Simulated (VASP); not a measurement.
VASP ran on this input.

File POSCAR:
```
ZrC
1
    0.0000000000     2.3500000000     2.3500000000
    2.3500000000     0.0000000000     2.3500000000
    2.3500000000     2.3500000000     0.0000000000
Zr C
1 1
Selective dynamics
Direct
 -0.0148936170   0.0148936170   0.0361702128 F F F
  0.5000000000   0.5000000000   0.5000000000 F F F
```

File KPOINTS:
```
Automatic mesh
0
Gamma
10 10 10
0 0 0
```

**INCAR**
```
SYSTEM = ZrC
PREC = Accurate
ENCUT = 520
EDIFF = 1E-6
NELM = 100
ALGO = Normal
LREAL = .FALSE.
LASPH = .TRUE.
ISMEAR = 1
SIGMA = 0.1
GGA = PE
LMAXMIX = 4
LWAVE = .FALSE.
LCHARG = .FALSE.
ISIF = 2
IBRION = 2
NSW = 40
EDIFFG = -0.01
```

POTCAR, in this order: Zr_sv C (PBE.64 set). Program: vasp_std.

What VASP printed:

standard output:
```
 POSCAR found type information on POSCAR ZrC
 POSCAR found :  2 types and       2 ions
 Reading from existing POTCAR
 Reading from existing POTCAR
 LDA part: xc-table for (Slater+PW92), standard interpolation
 POSCAR, INCAR and KPOINTS ok, starting setup
 WAVECAR not read
 entering main loop
       N       E                     dE             d eps       ncg     rms          rms(c)
DAV:   1     0.104221078074E+03    0.10422E+03   -0.88223E+03  6776   0.134E+03
DAV:   2    -0.168294399894E+02   -0.12105E+03   -0.11406E+03  7904   0.336E+02
DAV:   3    -0.226813853914E+02   -0.58519E+01   -0.57606E+01 10400   0.646E+01
DAV:   4    -0.229056936969E+02   -0.22431E+00   -0.22416E+00  8696   0.120E+01
DAV:   5    -0.229099181863E+02   -0.42245E-02   -0.42242E-02  9904   0.150E+00    0.215E+01
DAV:   6    -0.195287348692E+02    0.33812E+01   -0.16574E+01  7684   0.285E+01    0.811E+00
DAV:   7    -0.194127529022E+02    0.11598E+00   -0.74445E-01  8268   0.700E+00    0.591E+00
DAV:   8    -0.194061105046E+02    0.66424E-02   -0.13511E-01  7632   0.349E+00    0.139E+00
DAV:   9    -0.194021857467E+02    0.39248E-02   -0.28987E-02  8716   0.115E+00    0.448E-01
DAV:  10    -0.194025385459E+02   -0.35280E-03   -0.19380E-03  7760   0.570E-01    0.328E-01
DAV:  11    -0.194023789472E+02    0.15960E-03   -0.61865E-04  7764   0.202E-01    0.181E-02
DAV:  12    -0.194023769639E+02    0.19834E-05   -0.10153E-05  9820   0.357E-02    0.103E-02
DAV:  13    -0.194023765862E+02    0.37765E-06   -0.27283E-07  4608   0.540E-03
   1 F= -.19402377E+02 E0= -.19402420E+02  d E =-.194024E+02
 curvature:   0.00 expect dE= 0.000E+00 dE for cont linesearch  0.000E+00
 trial: gam= 0.00000 g(F)=  0.000E+00 g(S)=  0.000E+00 ort = 0.000E+00 (trialstep = 0.100E+01)
 search vector abs. value=  0.100E-09
 reached required accuracy - stopping structural energy minimisation
```

File OUTCAR:
```
------------------------ aborting loop because EDIFF is reached ----------------------------------------
  FORCE on cell =-STRESS in cart. coord.  units (eV):
  Direction    XX          YY          ZZ          XY          YZ          ZX
  --------------------------------------------------------------------------------------
  Total        0.8505891      0.3132682      0.2123712     -0.1043339      0.0000000      0.0000000
  in kB       52.5045341     19.3371852     13.1090929     -6.4402482      0.0000000      0.0000000
  external PRESSURE =      28.3169374 kB  Pullay stress =       0.0000000 kB
  volume of cell :       25.96
      direct lattice vectors                 reciprocal lattice vectors
     0.000000000  2.350000000  2.350000000    -0.212765957  0.212765957  0.212765957
     2.350000000  0.000000000  2.350000000     0.212765957 -0.212765957  0.212765957
     2.350000000  2.350000000  0.000000000     0.212765957  0.212765957 -0.212765957
 POSITION                                       TOTAL-FORCE (eV/Angst)
 -----------------------------------------------------------------------------------
      0.12000      2.40000      2.35000        -0.802931     -0.323017      0.000000
      2.35000      2.35000      2.35000         0.802931      0.323017      0.000000
 -----------------------------------------------------------------------------------
    total drift:                                0.000057      0.000016      0.000000
  FREE ENERGIE OF THE ION-ELECTRON SYSTEM (eV)
  ---------------------------------------------------
  free  energy   TOTEN  =       -19.4023765862 eV

  energy  without entropy=      -19.4025056824  energy(sigma->0) =      -19.40241962

 reached required accuracy - stopping structural energy minimisation
```
(Selected blocks of OUTCAR.)

Question: The run ends quietly. Is anything wrong with it?

Answer: The cause: selective dynamics freezes every atom. The run ends without an error. Against the sound run, the energy per atom (σ→0) rises by 0.028 eV/atom; the pressure increases by 1.35 GPa; the largest force rises by 0.862 eV/Å. To mend it, correct POSCAR.
### POSCAR
```
ZrC
1
    0.0000000000     2.3500000000     2.3500000000
    2.3500000000     0.0000000000     2.3500000000
    2.3500000000     2.3500000000     0.0000000000
Zr C
1 1
Direct
 -0.0148936170   0.0148936170   0.0361702128
  0.5000000000   0.5000000000   0.5000000000
```
The mended run (PBE GGA, plane waves, VASP's PBE PAW potentials (set 64)) converges, and its OSZICAR ends with
```
   6 F= -.19458801E+02 E0= -.19458916E+02  d E =-.302871E-04
```

The compound is ZrC in the rock salt structure. The cell was not relaxed at this level, atoms are displaced from their ideal sites.
